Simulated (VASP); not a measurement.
These are r2SCAN meta-GGA, VASP's PBE PAW potentials (set 64) (plane waves; VASP) values and carry that method's errors.

A VASP calculation is set up with these files.

### KPOINTS
```
Automatic mesh
0
Gamma
10 10 10
0 0 0
```

File POSCAR:
```
BP
1
    0.0000000000     2.2319978241     2.2659876387
    2.2319978241     0.0000000000     2.2659876387
    2.2319978241     2.2319978241     0.0000000000
B P
1 1
Direct
  0.0000000000   0.0000000000   0.0000000000
  0.2500000000   0.2500000000   0.2500000000
```

INCAR:
```
! general
SYSTEM  = BP
PREC    = Accurate
ENCUT   = 600   ! plane-wave cut-off (eV)
LREAL   = F
LASPH   = T   ! aspherical one-centre terms

! electronic loop
EDIFF   = 1E-7   ! SCF stop (eV)
NELM    = 100
ALGO    = Normal   ! blocked Davidson
LMIXTAU = T

! smearing
ISMEAR  = 0
SIGMA   = 0.05

! functional
METAGGA = R2SCAN

! ions
ISIF    = 2   ! forces and stress, cell fixed

! output
LWAVE   = F
LCHARG  = F
```

POTCAR, in this order: B P (PBE.64 set). Program: vasp_std.

The run wrote:

**OSZICAR**
```
       N       E                     dE             d eps       ncg     rms          rms(c)
DAV:   1     0.745032902565E+01    0.74503E+01   -0.46020E+03  1632   0.104E+03
DAV:   2    -0.189305486542E+02   -0.26381E+02   -0.25210E+02  2544   0.124E+02
DAV:   3    -0.192138660650E+02   -0.28332E+00   -0.28332E+00  1880   0.165E+01
DAV:   4    -0.192144950549E+02   -0.62899E-03   -0.62899E-03  2624   0.813E-01
DAV:   5    -0.192144953597E+02   -0.30479E-06   -0.30479E-06  1944   0.144E-02    0.831E+00
DAV:   6    -0.172764112304E+02    0.19381E+01   -0.13829E+00  2416   0.859E+00    0.508E+00
DAV:   7    -0.171589501939E+02    0.11746E+00   -0.50345E-01  1704   0.499E+00    0.125E+00
DAV:   8    -0.171522853086E+02    0.66649E-02   -0.23290E-01  1808   0.483E+00    0.566E-01
DAV:   9    -0.172597136130E+02   -0.10743E+00   -0.16646E-02  2048   0.125E+00    0.345E-01
DAV:  10    -0.172637920968E+02   -0.40785E-02   -0.42257E-04  2296   0.216E-01    0.328E-01
DAV:  11    -0.172959881820E+02   -0.32196E-01   -0.67776E-03  1632   0.977E-01    0.799E-02
DAV:  12    -0.172985155566E+02   -0.25274E-02   -0.48529E-03  2224   0.776E-01    0.577E-02
DAV:  13    -0.172987248361E+02   -0.20928E-03   -0.16161E-04  1648   0.142E-01    0.287E-02
DAV:  14    -0.172987575048E+02   -0.32669E-04   -0.14916E-05  2376   0.427E-02    0.193E-02
DAV:  15    -0.172987840463E+02   -0.26542E-04   -0.23671E-05  2136   0.500E-02    0.101E-02
DAV:  16    -0.172987926028E+02   -0.85565E-05   -0.83193E-06  1664   0.316E-02    0.110E-03
DAV:  17    -0.172987923639E+02    0.23887E-06   -0.32972E-07  2008   0.717E-03    0.111E-03
DAV:  18    -0.172987925508E+02   -0.18688E-06   -0.54023E-08   848   0.232E-03    0.880E-04
DAV:  19    -0.172987924984E+02    0.52457E-07   -0.21430E-08   816   0.159E-03
   1 F= -.17298792E+02 E0= -.17298792E+02  d E =-.552249E-12
```

OUTCAR:
```
------------------------ aborting loop because EDIFF is reached ----------------------------------------
  FORCE on cell =-STRESS in cart. coord.  units (eV):
  Direction    XX          YY          ZZ          XY          YZ          ZX
  --------------------------------------------------------------------------------------
  Total        0.9848004      0.9848004      0.3374842      0.0000000      0.0000000      0.0000000
  in kB       69.8849603     69.8849603     23.9490868      0.0000000      0.0000000      0.0000000
  external PRESSURE =      54.5730025 kB  Pullay stress =       0.0000000 kB
  volume of cell :       22.58
      direct lattice vectors                 reciprocal lattice vectors
     0.000000000  2.231997824  2.265987639    -0.224014555  0.224014555  0.220654337
     2.231997824  0.000000000  2.265987639     0.224014555 -0.224014555  0.220654337
     2.231997824  2.231997824  0.000000000     0.224014555  0.224014555 -0.220654337
  FREE ENERGIE OF THE ION-ELECTRON SYSTEM (eV)
  ---------------------------------------------------
  free  energy   TOTEN  =       -17.2987924984 eV

  energy  without entropy=      -17.2987924984  energy(sigma->0) =      -17.29879250
```
(Selected blocks of OUTCAR.)

File OUTCAR:
```
 val. band max:        7.8556084920   @ k =   0.0000   0.0000   0.0000

 cond. band min:       9.1343399072   @ k =   0.4000   0.0000   0.4000


 Fermi energy:         8.0703294918

 k-point     1 :       0.0000    0.0000    0.0000
  band No.  band energies     occupation
      1      -8.7770      2.00000
      2       7.6924      2.00000
      3       7.8556      2.00000
      4       7.8556      2.00000
      5      11.4673      0.00000
      6      11.4673      0.00000
      7      11.5588      0.00000
      8      16.3629      0.00000

 k-point     2 :       0.1000   -0.0000    0.0000
  band No.  band energies     occupation
      1      -8.5823      2.00000
      2       6.4018      2.00000
      3       7.4236      2.00000
      4       7.5406      2.00000
      5      11.9185      0.00000
      6      11.9219      0.00000
      7      12.0705      0.00000
      8      16.8681      0.00000

 k-point     3 :       0.2000   -0.0000    0.0000
  band No.  band energies     occupation
      1      -8.0053      2.00000
      2       3.8887      2.00000
      3       6.7987      2.00000
      4       6.9477      2.00000
      5      12.3027      0.00000
      6      12.7238      0.00000
      7      12.7530      0.00000
      8      18.0109      0.00000

 k-point     4 :       0.3000    0.0000    0.0000
  band No.  band energies     occupation
      1      -7.0761      2.00000
      2       1.3468      2.00000
      3       6.2516      2.00000
      4       6.4333      2.00000
      5      12.2597      0.00000
      6      13.0346      0.00000
      7      13.0995      0.00000
      8      18.8399      0.00000

 k-point     5 :       0.4000   -0.0000    0.0000
  band No.  band energies     occupation
      1      -5.9108      2.00000
      2      -0.8424      2.00000
      3       5.9036      2.00000
      4       6.1094      2.00000
      5      12.1509      0.00000
      6      12.9158      0.00000
      7      13.0209      0.00000
...
```

The compound is BP in the zinc blende structure. This cell was strained or had an atom moved on purpose.
